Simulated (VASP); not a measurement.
The cell holds one Na (bcc) (111) slab, with vacuum along c, ions free to move until forces fall under 0.03 eV/Å, no reconstruction beyond this cell, dipole correction on.

```
Na
1.0
    5.92404     0.00000     0.00000
   -2.96202     5.13037     0.00000
    0.00000     0.00000    29.26063
Na
12
Direct
  0.33333   0.66667   0.27401
  0.00000   0.00000   0.31495
  0.66667   0.33333   0.35238
  0.33333   0.66667   0.39603
  0.00000   0.00000   0.43776
  0.66667   0.33333   0.47927
  0.33333   0.66667   0.52073
  0.00000   0.00000   0.56224
  0.66667   0.33333   0.60397
  0.33333   0.66667   0.64762
  0.00000   0.00000   0.68505
  0.66667   0.33333   0.72599
```

Calculation: PBE GGA, VASP's PBE PAW potentials (set 64) (plane waves; VASP). Settings: 400 eV cut-off, 6×6×1 Γ-centred mesh, first-order Methfessel-Paxton smearing of 0.10 eV, potentials Na_pv.

Slab and bulk use different k-meshes, so the surface energy is good to a few per cent at best.

The surface energy is 0.26 J/m^2 and the work function is 2.69 eV. The band gap (on the k-mesh) is none (metal, semimetal or under 0.01 eV).

The cell is a thin slab with vacuum, built from Na (bcc): (111) face.
